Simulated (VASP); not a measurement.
Computed with PBE GGA, VASP's PBE PAW potentials (set 64) (plane waves; VASP 6.6.1).

Input for VASP

**POSCAR**
```
VN
1
   -0.0000000000     2.0215517588     2.0215517588
    2.0215517588     0.0000000000     2.0215517588
    2.0215517588     2.0215517588    -0.0000000000
V N
1 1
Direct
  0.0000000000   0.0000000000   0.0000000000
  0.5000000000   0.5000000000   0.5000000000
```

KPOINTS:
```
kpoints
0
G
 15 15 15
0 0 0
```

**INCAR**
```
# general
SYSTEM   =  VN
PREC     =  Accurate
ENCUT    =  620
LREAL    =  .FALSE.
LASPH    =  .TRUE.

# electronic loop
EDIFF    =  1E-6
NELM     =  100
ALGO     =  Normal
LMAXMIX  =  4

# smearing
ISMEAR   =  1
SIGMA    =  0.1

# functional
GGA      =  PE

# ions
IBRION   =  2
NSW      =  40
ISIF     =  3
EDIFFG   =  -0.02
PSTRESS  =  200

# output
LWAVE    =  .FALSE.
LCHARG   =  .FALSE.
```

POTCAR, in this order: V_sv N (PBE.64 set). Program: vasp_std.

What VASP printed:

### OSZICAR
```
       N       E                     dE             d eps       ncg     rms          rms(c)
DAV:   1     0.162843482831E+03    0.16284E+03   -0.11156E+04  3120   0.180E+03
DAV:   2    -0.160845163780E+02   -0.17893E+03   -0.17328E+03  3345   0.463E+02
DAV:   3    -0.244155242817E+02   -0.83310E+01   -0.82177E+01  3412   0.104E+02
DAV:   4    -0.245449093468E+02   -0.12939E+00   -0.12912E+00  3535   0.119E+01
DAV:   5    -0.245465255449E+02   -0.16162E-02   -0.16155E-02  3461   0.120E+00    0.334E+01
DAV:   6    -0.202159087882E+02    0.43306E+01   -0.30981E+01  3987   0.750E+01    0.928E+00
DAV:   7    -0.193715024105E+02    0.84441E+00   -0.72314E+00  3582   0.360E+01    0.110E+01
DAV:   8    -0.192738349407E+02    0.97667E-01   -0.78467E-01  3308   0.139E+01    0.150E+00
DAV:   9    -0.192449193953E+02    0.28916E-01   -0.81549E-02  3536   0.454E+00    0.311E-01
DAV:  10    -0.192446442252E+02    0.27517E-03   -0.52133E-03  3250   0.903E-01    0.308E-01
DAV:  11    -0.192444558118E+02    0.18841E-03   -0.96268E-04  3175   0.427E-01    0.840E-02
DAV:  12    -0.192444608858E+02   -0.50740E-05   -0.18151E-04  3195   0.154E-01    0.734E-02
DAV:  13    -0.192444500006E+02    0.10885E-04   -0.42284E-05  3185   0.697E-02    0.437E-03
DAV:  14    -0.192444500988E+02   -0.98244E-07   -0.44812E-07  1580   0.823E-03
   1 F= -.17181902E+02 E0= -.17181533E+02  d E =-.171819E+02
```

**OUTCAR**
```
------------------------ aborting loop because EDIFF is reached ----------------------------------------
  FORCE on cell =-STRESS in cart. coord.  units (eV):
  Direction    XX          YY          ZZ          XY          YZ          ZX
  --------------------------------------------------------------------------------------
  Total        2.0450532      2.0450532      2.0450532      0.0000000     -0.0000000      0.0000000
  in kB      198.3035976    198.3035976    198.3035976      0.0000000     -0.0000000      0.0000000
  external PRESSURE =      -1.6964024 kB  Pullay stress =     200.0000000 kB
  volume of cell :       16.52
      direct lattice vectors                 reciprocal lattice vectors
     0.000000000  2.021551759  2.021551759    -0.247334751  0.247334751  0.247334751
     2.021551759  0.000000000  2.021551759     0.247334751 -0.247334751  0.247334751
     2.021551759  2.021551759  0.000000000     0.247334751  0.247334751 -0.247334751
  FREE ENERGIE OF THE ION-ELECTRON SYSTEM (eV)
  ---------------------------------------------------
  free  energy   TOTEN  =       -19.2444500988 eV

  energy  without entropy=      -19.2433420590  energy(sigma->0) =      -19.24408075
  enthalpy is  TOTEN    =       -17.1819023818 eV   P V=        2.0625477171

 reached required accuracy - stopping structural energy minimisation
```
(Selected blocks of OUTCAR.)

The compound is VN in the rock salt structure, which distorts at low temperature. It was relaxed first under an external pressure of 20 GPa. The run is not spin-polarised, so no magnetic state was tried. VASP warned that the highest band is occupied, so more bands are needed.
